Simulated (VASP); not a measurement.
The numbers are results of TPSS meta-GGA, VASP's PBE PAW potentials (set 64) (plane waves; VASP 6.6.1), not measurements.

Input for VASP

POSCAR:
```
SnO
1
    3.8385059626     0.0000000000     0.0000000000
    0.0000000000     3.8385059626    -0.0000000000
    0.0000000000     0.0000000000     4.8330825031
Sn O
2 2
Direct
  0.5000000000   1.0000000000   0.7599679754
  0.0000000000   0.5000000000   0.2400320246
  0.5000000000   0.5000000000   1.0000000000
  0.0000000000   0.0000000000   0.0000000000
```

**KPOINTS**
```
Automatic mesh
0
Gamma
5 5 4
0 0 0
```

### INCAR
```
# general
SYSTEM   =  SnO
PREC     =  Accurate
ENCUT    =  520
LREAL    =  .FALSE.
LASPH    =  .TRUE.   # aspherical one-centre terms

# electronic loop
EDIFF    =  1E-6   # SCF stop (eV)
NELM     =  100   # most electronic steps
ALGO     =  Normal   # blocked Davidson
LMAXMIX  =  4   # l cut-off of mixed one-centre charges
LMIXTAU  =  .TRUE.

# smearing
ISMEAR   =  0
SIGMA    =  0.05   # width (eV)

# functional
METAGGA  =  TPSS

# ions
IBRION   =  2   # conjugate gradients
NSW      =  60   # most ionic steps
ISIF     =  3
EDIFFG   =  -0.02   # ionic stop

# output
LWAVE    =  .FALSE.
LCHARG   =  .FALSE.
```

POTCAR, in this order: Sn_d O (PBE.64 set). Program: vasp_std.

The resulting files:

OUTCAR:
```
 ion  position               nearest neighbor table
   1  0.500  0.000  0.760-   3 2.24   4 2.24   3 2.24   4 2.24   2 3.57   2 3.57   2 3.57   2 3.57
                             2 3.70   2 3.70   2 3.70   2 3.70
   2  0.000  0.500  0.240-   3 2.24   4 2.24   4 2.24   3 2.24   1 3.57   1 3.57   1 3.57   1 3.57
                             1 3.70   1 3.70   1 3.70   1 3.70
   3  0.500  0.500  0.000-   1 2.24   2 2.24   1 2.24   2 2.24
   4  0.000  0.000  0.000-   1 2.24   2 2.24   2 2.24   1 2.24
  LATTYP: Found a simple tetragonal cell.
 ALAT       =     3.8385059626
 C/A-ratio  =     1.2591051180
 Subroutine PRICEL returns:
 Original cell was already a primitive cell.
 Subroutine GETGRP returns: Found 16 space group operations
The static configuration has the point symmetry D_2d.
 The point group associated with its full space group is D_4h.
The dynamic configuration has the point symmetry D_2d.
 Subroutine INISYM returns: Found 16 space group operations
 Subroutine IBZKPT returns following result:
 Found     18 irreducible k-points:

 Following reciprocal coordinates:
            Coordinates               Weight
  0.000000  0.000000  0.000000      1.000000
  0.200000  0.000000  0.000000      4.000000
  0.400000  0.000000  0.000000      4.000000
  0.200000  0.200000  0.000000      4.000000
  0.400000  0.200000  0.000000      8.000000
  0.400000  0.400000  0.000000      4.000000
  0.000000  0.000000  0.250000      2.000000
  0.200000  0.000000  0.250000      8.000000
  0.400000  0.000000  0.250000      8.000000
  0.200000  0.200000  0.250000      8.000000
  0.400000  0.200000  0.250000     16.000000
  0.400000  0.400000  0.250000      8.000000
  0.000000  0.000000  0.500000      1.000000
  0.200000  0.000000  0.500000      4.000000
  0.400000  0.000000  0.500000      4.000000
  0.200000  0.200000  0.500000      4.000000
  0.400000  0.200000  0.500000      8.000000
  0.400000  0.400000  0.500000      4.000000
...
```

OSZICAR:
```
       N       E                     dE             d eps       ncg     rms          rms(c)
DAV:   1     0.394857519636E+03    0.39486E+03   -0.21021E+04   864   0.262E+03
DAV:   2     0.379108580611E+02   -0.35695E+03   -0.35212E+03   896   0.580E+02
DAV:   3    -0.134600398740E+02   -0.51371E+02   -0.50774E+02  1080   0.190E+02
DAV:   4    -0.152539143839E+02   -0.17939E+01   -0.17916E+01   960   0.406E+01
DAV:   5    -0.152882724741E+02   -0.34358E-01   -0.34353E-01  1064   0.584E+00    0.131E+01
DAV:   6    -0.477644805851E+02   -0.32476E+02   -0.16380E+02   864   0.114E+02    0.144E+01
DAV:   7    -0.451243675342E+02    0.26401E+01   -0.50588E+00  1040   0.273E+01    0.115E+01
DAV:   8    -0.482042060271E+02   -0.30798E+01   -0.84320E+01  1400   0.888E+01    0.157E+01
DAV:   9    -0.434277012716E+02    0.47765E+01   -0.44333E+01  1224   0.399E+01    0.159E+00
DAV:  10    -0.436203652802E+02   -0.19266E+00   -0.22062E+00   960   0.113E+01    0.857E-01
DAV:  11    -0.437679109531E+02   -0.14755E+00   -0.86375E-01  1352   0.624E+00    0.255E+00
DAV:  12    -0.436328325677E+02    0.13508E+00   -0.86670E-01  1272   0.767E+00    0.304E-01
DAV:  13    -0.436499601379E+02   -0.17128E-01   -0.44806E-02   896   0.164E+00    0.323E-01
DAV:  14    -0.436563040318E+02   -0.63439E-02   -0.68143E-03  1176   0.106E+00    0.166E-01
DAV:  15    -0.436554953748E+02    0.80866E-03   -0.66005E-03  1240   0.738E-01    0.654E-02
DAV:  16    -0.436574216124E+02   -0.19262E-02   -0.17832E-03  1048   0.432E-01    0.655E-02
DAV:  17    -0.436574894453E+02   -0.67833E-04   -0.16269E-04  1072   0.137E-01    0.661E-02
DAV:  18    -0.436575701386E+02   -0.80693E-04   -0.94596E-04  1360   0.235E-01    0.171E-02
DAV:  19    -0.436575850015E+02   -0.14863E-04   -0.90870E-05   968   0.723E-02    0.264E-02
DAV:  20    -0.436575854774E+02   -0.47588E-06   -0.47979E-06  1080   0.196E-02
   1 F= -.43657585E+02 E0= -.43657585E+02  d E =-.436576E+02
       N       E                     dE             d eps       ncg     rms          rms(c)
DAV:   1    -0.436627244403E+02   -0.51394E-02   -0.12828E-01  1088   0.594E+00    0.486E-01
DAV:   2    -0.436578915978E+02    0.48328E-02   -0.20096E-02  1136   0.159E+00    0.151E-01
DAV:   3    -0.436574649768E+02    0.42662E-03   -0.14647E-03  1168   0.774E-01    0.754E-02
DAV:   4    -0.436572679414E+02    0.19704E-03   -0.87322E-04  1104   0.571E-01    0.161E-02
DAV:   5    -0.436573548316E+02   -0.86890E-04   -0.29141E-04  1104   0.255E-01    0.151E-02
DAV:   6    -0.436573902488E+02   -0.35417E-04   -0.34775E-05  1032   0.534E-02    0.760E-03
DAV:   7    -0.436573956577E+02   -0.54089E-05   -0.80672E-06  1024   0.263E-02    0.266E-03
DAV:   8    -0.436573923921E+02    0.32656E-05   -0.32479E-06   768   0.217E-02    0.189E-03
DAV:   9    -0.436573955397E+02   -0.31476E-05   -0.21988E-06   624   0.227E-02    0.485E-04
DAV:  10    -0.436573954464E+02    0.93321E-07   -0.30154E-07   456   0.632E-03
   2 F= -.43657395E+02 E0= -.43657395E+02  d E =0.190031E-03
       N       E                     dE             d eps       ncg     rms          rms(c)
DAV:   1    -0.436603435379E+02   -0.29480E-02   -0.67897E-02  1088   0.431E+00    0.347E-01
DAV:   2    -0.436579384310E+02    0.24051E-02   -0.10193E-02  1144   0.114E+00    0.109E-01
DAV:   3    -0.436577027160E+02    0.23572E-03   -0.74542E-04  1168   0.546E-01    0.539E-02
DAV:   4    -0.436575727495E+02    0.12997E-03   -0.44928E-04  1096   0.406E-01    0.116E-02
DAV:   5    -0.436575963220E+02   -0.23572E-04   -0.14906E-04  1112   0.182E-01    0.108E-02
DAV:   6    -0.436575999248E+02   -0.36028E-05   -0.17133E-05  1032   0.380E-02    0.527E-03
DAV:   7    -0.436575971813E+02    0.27435E-05   -0.38725E-06   872   0.189E-02    0.183E-03
DAV:   8    -0.436575952336E+02    0.19478E-05   -0.14794E-06   544   0.158E-02    0.129E-03
DAV:   9    -0.436575980489E+02   -0.28153E-05   -0.10060E-06   480   0.175E-02    0.249E-04
DAV:  10    -0.436575982938E+02   -0.24497E-06   -0.13882E-07   456   0.441E-03
   3 F= -.43657598E+02 E0= -.43657598E+02  d E =-.128165E-04
```

OUTCAR:
```
------------------------ aborting loop because EDIFF is reached ----------------------------------------
  FORCE on cell =-STRESS in cart. coord.  units (eV):
  Direction    XX          YY          ZZ          XY          YZ          ZX
  --------------------------------------------------------------------------------------
  Total        0.0001922      0.0001922      0.0106938      0.0000000      0.0000000      0.0000000
  in kB        0.0043280      0.0043280      0.2408560      0.0000000      0.0000000      0.0000000
  external PRESSURE =       0.0831707 kB  Pullay stress =       0.0000000 kB
  volume of cell :       71.14
      direct lattice vectors                 reciprocal lattice vectors
     3.837149841  0.000000000  0.000000000     0.260610099  0.000000000  0.000000000
     0.000000000  3.837149841 -0.000000000     0.000000000  0.260610099  0.000000000
     0.000000000 -0.000000000  4.831341022     0.000000000  0.000000000  0.206981870
 POSITION                                       TOTAL-FORCE (eV/Angst)
 -----------------------------------------------------------------------------------
      1.91857      3.83715      3.67180        -0.000000      0.000000     -0.007421
      0.00000      1.91857      1.15954         0.000000     -0.000000      0.007421
      1.91857      1.91857      4.83134        -0.000000     -0.000000      0.000000
      0.00000     -0.00000      0.00000        -0.000000      0.000000      0.000000
 -----------------------------------------------------------------------------------
    total drift:                                0.000000      0.000000      0.000000
  FREE ENERGIE OF THE ION-ELECTRON SYSTEM (eV)
  ---------------------------------------------------
  free  energy   TOTEN  =       -43.6575982938 eV

  energy  without entropy=      -43.6575982938  energy(sigma->0) =      -43.65759829

 reached required accuracy - stopping structural energy minimisation
```
(Selected blocks of OUTCAR.)

CONTCAR:
```
SnO
   1.00000000000000
     3.8371498405847166    0.0000000000000000    0.0000000000000000
     0.0000000000000000    3.8371498405847166   -0.0000000000000000
     0.0000000000000000   -0.0000000000000000    4.8313410223440183
  Sn              O
     2     2
Direct
     0.5000000000000000    1.0000000000000000    0.7599958281457404
     0.0000000000000000    0.5000000000000000    0.2400041718542597
     0.5000000000000000    0.5000000000000000    1.0000000000000000
     0.0000000000000000    0.0000000000000000    0.0000000000000000
```

**OUTCAR**
```
 val. band max:        6.8588362643   @ k =   0.0000   0.0000   0.0000

 cond. band min:       7.3767012337   @ k =   0.4000   0.4000   0.0000


 Fermi energy:         7.0781126558

 k-point     1 :       0.0000    0.0000    0.0000
  band No.  band energies     occupation
      1     -15.2206      2.00000
      2     -14.7534      2.00000
      3     -14.7485      2.00000
      4     -14.7485      2.00000
      5     -14.7074      2.00000
      6     -14.6875      2.00000
      7     -14.6531      2.00000
      8     -14.6466      2.00000
      9     -14.6275      2.00000
     10     -14.6275      2.00000
     11     -13.6867      2.00000
     12     -11.1642      2.00000
     13      -0.6498      2.00000
     14       0.0961      2.00000
     15       0.6698      2.00000
     16       0.6698      2.00000
     17       3.4383      2.00000
     18       3.7453      2.00000
     19       3.7453      2.00000
     20       6.8588      2.00000
     21       9.0329      0.00000
     22      11.4090      0.00000
     23      11.5921      0.00000
     24      11.5921      0.00000

 k-point     2 :       0.2000    0.0000    0.0000
  band No.  band energies     occupation
      1     -15.1991      2.00000
      2     -14.8165      2.00000
      3     -14.7422      2.00000
      4     -14.7391      2.00000
      5     -14.7267      2.00000
      6     -14.7097      2.00000
      7     -14.6741      2.00000
      8     -14.6607      2.00000
      9     -14.6360      2.00000
     10     -14.6173      2.00000
     11     -13.3549      2.00000
     12     -11.3505      2.00000
     13      -0.7975      2.00000
     14       0.1312      2.00000
     15       0.8882      2.00000
     16       0.9266      2.00000
     17       2.9623      2.00000
     18       3.4024      2.00000
     19       3.4479      2.00000
     20       6.6399      2.00000
     21       9.9202      0.00000
     22      10.0452      0.00000
     23      11.8432      0.00000
     24      11.9613      0.00000
...
```

Without a dispersion term in the relaxation, distances and binding between the weakly bound layers, chains or molecules are unreliable, and so is what depends on them. Unless said otherwise, spin-orbit coupling is left out, though it shifts the bands of the heavy elements here.

The compound is SnO in the litharge structure. This run relaxes it. Symmetry was kept, so distortions that lower it aren't found. The start is the result of an earlier pass. The band edges printed are those on the 5 × 5 × 4 mesh, which misses M (0.5, 0.5, 0), where the conduction band of SnO has its minimum. The gap between them is therefore too wide for this functional and geometry.
